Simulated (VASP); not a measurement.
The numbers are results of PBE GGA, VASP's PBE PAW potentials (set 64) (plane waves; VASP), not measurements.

VASP input:

File KPOINTS:
```
Automatic mesh
0
Gamma
4 4 4
0 0 0
```

INCAR:
```
! general
SYSTEM  = MoS2
PREC    = Accurate
ENCUT   = 150
LREAL   = .FALSE.
LASPH   = .TRUE.

! electronic loop
EDIFF   = 1E-6
NELM    = 100
ALGO    = Normal
LMAXMIX = 4

! smearing
ISMEAR  = 0
SIGMA   = 0.2

! functional
GGA     = PE

! ions
ISIF    = 2

! output
LWAVE   = .FALSE.
LCHARG  = .FALSE.
```

### POSCAR
```
MoS2
1
    3.1500720000     0.0000000000     0.0000000000
   -1.5750360000     2.7280420000     0.0000000000
    0.0000000000     0.0000000000    13.0321100000
Mo S
2 4
Direct
  0.0000000000   0.0000000000   0.2500000000
  0.0000000000   0.0000000000   0.7500000000
  0.3333330000   0.6666670000   0.3677400000
  0.6666670000   0.3333330000   0.6322600000
  0.6666670000   0.3333330000   0.8677400000
  0.3333330000   0.6666670000   0.1322600000
```

POTCAR, in this order: Mo_sv S (PBE.64 set). Program: vasp_std.

The run wrote:

OSZICAR:
```
       N       E                     dE             d eps       ncg     rms          rms(c)
DAV:   1     0.190155705945E+03    0.19016E+03   -0.16898E+04   952   0.627E+02
DAV:   2    -0.351283750380E+02   -0.22528E+03   -0.21891E+03   963   0.226E+02
DAV:   3    -0.442985613821E+02   -0.91702E+01   -0.91087E+01   946   0.419E+01
DAV:   4    -0.444386219097E+02   -0.14006E+00   -0.13978E+00   933   0.482E+00
DAV:   5    -0.444422038164E+02   -0.35819E-02   -0.35801E-02   931   0.632E-01    0.762E+01
DAV:   6    -0.395486079962E+02    0.48936E+01   -0.29556E+01   876   0.290E+01    0.331E+01
DAV:   7    -0.391939356049E+02    0.35467E+00   -0.11833E+01   809   0.140E+01    0.139E+01
DAV:   8    -0.385567077003E+02    0.63723E+00   -0.30026E+00   915   0.904E+00    0.434E+00
DAV:   9    -0.385854913976E+02   -0.28784E-01   -0.25166E-01  1029   0.235E+00    0.266E+00
DAV:  10    -0.385693479539E+02    0.16143E-01   -0.12696E-01   914   0.185E+00    0.475E-01
DAV:  11    -0.385689595560E+02    0.38840E-03   -0.81087E-03  1013   0.435E-01    0.169E-01
DAV:  12    -0.385687905331E+02    0.16902E-03   -0.65623E-04   973   0.115E-01    0.421E-02
DAV:  13    -0.385688235517E+02   -0.33019E-04   -0.10235E-04   811   0.413E-02    0.333E-02
DAV:  14    -0.385688252107E+02   -0.16590E-05   -0.20461E-05   883   0.207E-02    0.325E-02
DAV:  15    -0.385688241004E+02    0.11103E-05   -0.27791E-06   740   0.931E-03    0.142E-02
DAV:  16    -0.385688240504E+02    0.50020E-07   -0.13754E-06   621   0.597E-03
   1 F= -.38568824E+02 E0= -.38568824E+02  d E =-.117155E-08
```

### OUTCAR
```
------------------------ aborting loop because EDIFF is reached ----------------------------------------
  FORCE on cell =-STRESS in cart. coord.  units (eV):
  Direction    XX          YY          ZZ          XY          YZ          ZX
  --------------------------------------------------------------------------------------
  Total     -104.9286154   -104.9285865   -103.0411638      0.0000000      0.0000000      0.0000000
  in kB    -1501.1298290  -1501.1294154  -1474.1275667      0.0000000      0.0000000      0.0000000
  external PRESSURE =   -1492.1289370 kB  Pullay stress =       0.0000000 kB
  volume of cell :      111.99
      direct lattice vectors                 reciprocal lattice vectors
     3.150072000  0.000000000  0.000000000     0.317453061  0.183281636  0.000000000
    -1.575036000  2.728042000  0.000000000     0.000000000  0.366563271  0.000000000
     0.000000000  0.000000000 13.032110000     0.000000000  0.000000000  0.076733545
 POSITION                                       TOTAL-FORCE (eV/Angst)
 -----------------------------------------------------------------------------------
      0.00000      0.00000      3.25803         0.000000      0.000000     -0.000000
      0.00000      0.00000      9.77408        -0.000000      0.000000     -0.000000
     -0.00000      1.81870      4.79243         0.000000     -0.000000      0.455461
      1.57504      0.90935      8.23968        -0.000000      0.000000     -0.455461
      1.57504      0.90935     11.30848         0.000000      0.000000      0.455461
     -0.00000      1.81870      1.72363        -0.000000     -0.000000     -0.455461
 -----------------------------------------------------------------------------------
    total drift:                               -0.000000     -0.000000      0.000000
  FREE ENERGIE OF THE ION-ELECTRON SYSTEM (eV)
  ---------------------------------------------------
  free  energy   TOTEN  =       -38.5688240504 eV

  energy  without entropy=      -38.5688240492  energy(sigma->0) =      -38.56882405
```
(Selected blocks of OUTCAR.)

OUTCAR:
```
 val. band max:        6.7649095022   @ k =   0.0000   0.0000   0.2500

 cond. band min:       8.4073868214   @ k =   0.2500   0.2500   0.2500


 Fermi energy:         7.5606215687

 k-point     1 :       0.0000    0.0000    0.0000
  band No.  band energies     occupation
      1     -56.3167      2.00000
      2     -56.3072      2.00000
      3     -29.1600      2.00000
      4     -28.6694      2.00000
      5     -28.6694      2.00000
      6     -28.5306      2.00000
      7     -28.4933      2.00000
      8     -28.4933      2.00000
      9      -8.1560      2.00000
     10      -8.0441      2.00000
     11      -6.8204      2.00000
     12      -6.6318      2.00000
     13       0.1887      2.00000
     14       0.8138      2.00000
     15       3.4551      2.00000
     16       3.4551      2.00000
     17       3.5121      2.00000
     18       3.5121      2.00000
     19       3.8324      2.00000
     20       4.6397      2.00000
     21       4.6397      2.00000
     22       4.6845      2.00000
     23       4.6845      2.00000
     24       5.4683      2.00000
     25       5.8437      2.00000
     26       6.7470      2.00000
     27       9.1351      0.00000
     28       9.1351      0.00000
     29       9.3874      0.00000
     30       9.3876      0.00000
     31       9.6967      0.00000

 k-point     2 :       0.2500    0.0000    0.0000
  band No.  band energies     occupation
      1     -56.2828      2.00000
      2     -56.2546      2.00000
      3     -28.6578      2.00000
      4     -28.5629      2.00000
      5     -28.5426      2.00000
      6     -28.5250      2.00000
      7     -28.4777      2.00000
      8     -28.0747      2.00000
      9      -7.2925      2.00000
     10      -7.1895      2.00000
     11      -6.4531      2.00000
     12      -6.3069      2.00000
     13       0.9313      2.00000
     14       1.4033      2.00000
     15       2.4100      2.00000
     16       2.4263      2.00000
     17       2.5278      2.00000
...
```

A cut-off of 150 eV is far too low for these potentials: the energy, forces and bands are not converged, and the huge negative pressure is mostly a Pulay error, which pulls relaxed volumes low.

The structure comes from a computed database's MoS2 entry. Its two layers are stacked with Mo directly above Mo, unlike natural 2H molybdenite, where Mo sits above S of the next layer; how the two compare in energy isn't given here. The cell was not relaxed at this level. The k-mesh is coarse (spacing up to 0.58 per Å, 2π included), so the numbers may not be converged in it. It also misses the K point, so the printed band edges are those of the mesh, not the true ones. The run is one of a series of settings (ENCUT = 150, SIGMA = 0.2, KPOINTS 4×4×4 Γ-centred mesh against the base run), some of them coarse on purpose.
